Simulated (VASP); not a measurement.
Cost and result of VASP (PAW) for the bulk modulus of KI (rock salt). Static lattice, third-order Birch-Murnaghan fit over five volumes. The cost counts the five points of the equation of state, each on the mesh and cut-off of its row, so the ratios hold those differences too. With PBEsol it took about 70 core-seconds. The timings are rough (shared machines, no repeats); factors under 2 mean little.

Unless said otherwise, spin-orbit coupling is left out, though it shifts the bands of the heavy elements here.

```json
[
 {"level": "LDA", "k-mesh": "7×7×7", "cut-off (eV)": "520", "bulk modulus (GPa)": "[?]", "cost over PBEsol": "within a factor of 2"},
 {"level": "PBEsol", "k-mesh": "7×7×7", "cut-off (eV)": "520", "bulk modulus (GPa)": "12.1", "cost over PBEsol": "reference"},
 {"level": "PBE-D3(BJ)", "k-mesh": "7×7×7", "cut-off (eV)": "520", "bulk modulus (GPa)": "13.0", "cost over PBEsol": "within a factor of 2"},
 {"level": "AM05", "k-mesh": "7×7×7", "cut-off (eV)": "520", "bulk modulus (GPa)": "9.8", "cost over PBEsol": "within a factor of 2"},
 {"level": "revTPSS", "k-mesh": "7×7×7", "cut-off (eV)": "520", "bulk modulus (GPa)": "10.1", "cost over PBEsol": "about 7 times"},
 {"level": "HSEsol", "k-mesh": "6×6×6", "cut-off (eV)": "520", "bulk modulus (GPa)": "11.1", "cost over PBEsol": "about 50 times"},
 {"level": "HSE06", "k-mesh": "6×6×6", "cut-off (eV)": "520", "bulk modulus (GPa)": "11.1", "cost over PBEsol": "[?]"}
]
```

### Question
What belongs in the gaps?

### Answer

- LDA, bulk modulus (GPa): 16.0
- HSE06, cost over PBEsol: about 60 times

Left out are levels that failed, ran on another kind of processor or have no fit band path; at most nine are shown.

The compound is KI in the rock salt structure.
